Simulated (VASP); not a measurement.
MoTe2 (2H layered): the formation energy from VASP (plane waves, PAW) at several levels of theory. The references are the elements' solids at the same level; no temperature or zero-point terms are added.  Without a dispersion term in the relaxation, distances and binding between the weakly bound layers, chains or molecules are unreliable, and so is what depends on them.   Spin-orbit coupling is left out, in the compound and in the elements alike.

| level | formation energy (eV/atom) |
|---|---|
| PBE | -0.271 |
| PBEsol | -0.290 |
| r2SCAN | -0.308 |

The cell of the PBE run:

Space group P6₃/mmc (No. 194); a = b = 3.553 Å, c = 14.672 Å, α = β = 90.00°, γ = 120.00°

```tsv
atom	site	symmetry	x	y	z
Te	4f	3m.	0.6667	0.3333	0.1266
Mo	2c	-6m2	0.3333	0.6667	0.2500
```

Only levels that ran to the end are used. Left out are those held back, those with too coarse a band path, GW runs whose mesh misses a band edge, hybrids' fits of cells that aren't cubic and levels without matching references; a question may draw on a part of the rest.
